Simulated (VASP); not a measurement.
A slab of WS2 (21 atoms) lies on a slab of Al (36 atoms), which is strained to the upper slab's lattice; vacuum lies outside, and all atoms relax. 2 lateral placings were started. The work of adhesion counts from the two slabs relaxed apart in cells of the same lateral size; bare or polar faces keep loose bonds or charge there, which raises it. These are PBE GGA with D3 dispersion (Becke-Johnson damping), VASP's PBE PAW potentials (set 64) (plane waves; VASP 6.6.1) values and carry that method's errors. Numerical set-up: PREC = Normal, LREAL = Auto, 350 eV cut-off, 4×4×1 Γ-centred mesh, first-order Methfessel-Paxton smearing of 0.10 eV, potentials Al W S.

The placing of lowest energy (placing 2 of the table below, by a margin too small to tell the two apart) ends as:

```
Al36W7S14
1.0
    8.33412     0.00000     0.00000
   -4.16706     7.21756     0.00000
    0.00000     0.00000    28.06873
Al W S
36 7 14
Direct
  0.00034   0.99982   0.26860
  0.22196   0.11045   0.35161
  0.11111   0.22222   0.43227
  0.00055   0.00033   0.51498
  0.99949   0.33300   0.26860
  0.22288   0.44484   0.35161
  0.11018   0.55603   0.43300
  0.99978   0.33278   0.51498
  0.00008   0.66614   0.26866
  0.22200   0.77759   0.35152
  0.11064   0.88811   0.43302
  0.00011   0.66578   0.51831
  0.33323   0.99956   0.26845
  0.55558   0.11133   0.35152
  0.44584   0.22315   0.43300
  0.33273   0.99973   0.51514
  0.33351   0.33385   0.26860
  0.55623   0.44458   0.35160
  0.44522   0.55586   0.43302
  0.33301   0.33356   0.51498
  0.33377   0.66700   0.26845
  0.55575   0.77775   0.35152
  0.44444   0.88889   0.43300
  0.33360   0.66633   0.51514
  0.66633   0.00011   0.26845
  0.88849   0.11137   0.35161
  0.77747   0.22269   0.43302
  0.66700   0.00060   0.51514
  0.66606   0.33325   0.26866
  0.88875   0.44498   0.35160
  0.77778   0.55556   0.43383
  0.66567   0.33322   0.51831
  0.66719   0.66728   0.26866
  0.88835   0.77711   0.35160
  0.77731   0.88749   0.43300
  0.66756   0.66767   0.51831
  0.34925   0.26964   0.67638
  0.49163   0.69806   0.67653
  0.63528   0.12691   0.67653
  0.77778   0.55556   0.67636
  0.92039   0.98408   0.67638
  0.06369   0.41295   0.67638
  0.20643   0.84170   0.67653
  0.30132   0.45988   0.73264
  0.30175   0.46032   0.61991
  0.44444   0.88889   0.73271
  0.44444   0.88889   0.61998
  0.58738   0.31756   0.73258
  0.58865   0.31702   0.61991
  0.73019   0.74595   0.73258
  0.72837   0.74468   0.61991
  0.87345   0.17477   0.73264
  0.87301   0.17476   0.61991
  0.01577   0.60315   0.73258
  0.01631   0.60496   0.61991
  0.15856   0.03201   0.73264
  0.15857   0.03158   0.61991
```

Question: Give the work of adhesion of this placing, and how much the placing matters.

Answer: 0.60 J/m²; the other placing gives the same value to two decimals, so the placing hardly matters. So small a value at so large a distance marks a van der Waals contact.
| placing | work of adhesion (J/m²) | distance between the slabs (Å) | work function on the WS2 side (eV) | on the Al side (eV) |
|---|---|---|---|---|
| 1 | 0.60 | 2.81 | 4.17 | 4.00 |
| 2 | 0.60 | 2.85 | 4.16 | 4.00 |

Runs of the series that failed, ran out of time, didn't relax or are held back are left out.
